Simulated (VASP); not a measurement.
CsPbBr3 (cubic perovskite) is relaxed at rising pressure, each step from the one before. Symmetry mostly holds the structure type, and other phases were not tried. The mesh follows the cell, and a change of mesh leaves a small step in the series.

Given:

```yaml
crystal:
  lattice:
    - [5.77905, 0.00000, 0.00000]
    - [0.00000, 5.77905, 0.00000]
    - [0.00000, 0.00000, 5.77905]
  atoms:
    - { symbol: Cs, position: [0.00000, 0.00000, 0.00000] }
    - { symbol: Pb, position: [0.50000, 0.50000, 0.50000] }
    - { symbol: Br, position: [0.50000, 0.00000, 0.50000] }
    - { symbol: Br, position: [0.00000, 0.50000, 0.50000] }
    - { symbol: Br, position: [0.50000, 0.50000, 0.00000] }
```

Computed with LDA (Ceperley-Alder, Perdew-Zunger), VASP's LDA PAW potentials (set 64) (plane waves; VASP). Run with 500 eV cut-off, Γ-centred meshes as listed below, Gaussian smearing of 0.050 eV at 0 and 5 GPa and first-order Methfessel-Paxton smearing of 0.1 eV from 10 GPa up, potentials Cs_sv Pb_d Br.

```tsv
P (GPa)	V (Å³/atom)	H − H(0) (eV/atom)	space group	k-mesh
0	38.60	0.000	Pm-3m	4×4×4
5	33.64	1.120	Pm-3m	4×4×4
10	___	___	Pm-3m	6×6×6
20	27.20	3.896	Pm-3m	6×6×6
30	___	___	Pm-3m	6×6×6
45	22.73	7.729	Pm-3m	7×7×7
```

**Question.** Complete the blanks.

**Answer.** 
- 30, V (Å³/atom): 25.02
- 30, H − H(0) (eV/atom): 5.520
- 10, V (Å³/atom): 30.60
- 10, H − H(0) (eV/atom): 2.102

Pressures at which the relaxation failed are left out.

The compound is CsPbBr3 in the cubic perovskite structure, the ideal cubic form; the compound distorts at low or room temperature.
